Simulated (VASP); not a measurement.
All values below come from PBE GGA + U (Dudarev), VASP's PBE PAW potentials (set 64) (plane waves; VASP 6.6.1).

The input files of a VASP run:

**POSCAR**
```
MnAs
1
    1.8972000000    -3.2860460000     0.0000000000
    1.8972000000     3.2860460000     0.0000000000
    0.0000000000     0.0000000000     5.8140000000
Mn As
2 2
Direct
  0.0000000000   0.0000000000   0.5000000000
  0.0000000000   0.0000000000   0.0000000000
  0.3333330000   0.6666670000   0.2500000000
  0.6666670000   0.3333330000   0.7500000000
```

KPOINTS:
```
K-points
0
gamma
 8 8 5
0 0 0
```

INCAR:
```
SIGMA=0.1
ISMEAR=1   ! Methfessel-Paxton
LMAXMIX=4   ! l cut-off of mixed one-centre charges
LDAU=.TRUE.
LORBIT=10
ENCUT=400
LREAL=.FALSE.
LWAVE=.FALSE.
ISPIN=2   ! spin-polarised
LDAUL=2 -1
LDAUJ=0 0
LDAUPRINT=1
MAGMOM=2*3.6 2*0.0
GGA=PE
EDIFF=1E-6
LASPH=.TRUE.   ! aspherical one-centre terms
ALGO=Normal
LCHARG=.FALSE.
NELM=100   ! most electronic steps
SYSTEM=MnAs
ISIF=2   ! forces and stress, cell fixed
PREC=Accurate
LDAUTYPE=2
LDAUU=5.0 0
```

POTCAR, in this order: Mn_pv As (PBE.64 set). Program: vasp_std.

The moments were started parallel, and other spin orders were not tried in this run.

### Question
What does the run give for the energy per atom (σ→0), cell moment, pressure, band gap (on the k-mesh)?

### Answer

```json
{
  "energy per atom (σ→0)": "-5.838 eV/atom",
  "cell_moment": "8.06 μB",
  "band gap (on the k-mesh)": "none (metal, semimetal or under 0.01 eV)",
  "pressure": "7.50 GPa"
}
```

File OSZICAR:
```
...
DAV:  10    -0.233519172709E+02   -0.60649E-02   -0.42149E-02  3546   0.209E+00    0.296E-01
DAV:  11    -0.233527597783E+02   -0.84251E-03   -0.26554E-03  3266   0.446E-01    0.132E-01
DAV:  12    -0.233527347975E+02    0.24981E-04   -0.21160E-04  3520   0.138E-01    0.526E-02
DAV:  13    -0.233527551532E+02   -0.20356E-04   -0.13030E-04  3616   0.619E-02    0.259E-02
DAV:  14    -0.233527585063E+02   -0.33531E-05   -0.85908E-06  3404   0.299E-02    0.107E-02
DAV:  15    -0.233527563864E+02    0.21199E-05   -0.41003E-06  3296   0.110E-02    0.643E-03
DAV:  16    -0.233527568171E+02   -0.43068E-06   -0.74214E-07  1698   0.643E-03
   1 F= -.23352757E+02 E0= -.23352277E+02  d E =-.144002E-02  mag=     8.0559
```

The compound is MnAs in the NiAs type structure. The cell was not relaxed at this level. The run is one of a series of settings (LDAU = .TRUE., LDAUJ = 0 0, LDAUL = 2 -1, LDAUTYPE = 2, LDAUU = 5.0 0 against the base run), some of them coarse on purpose.
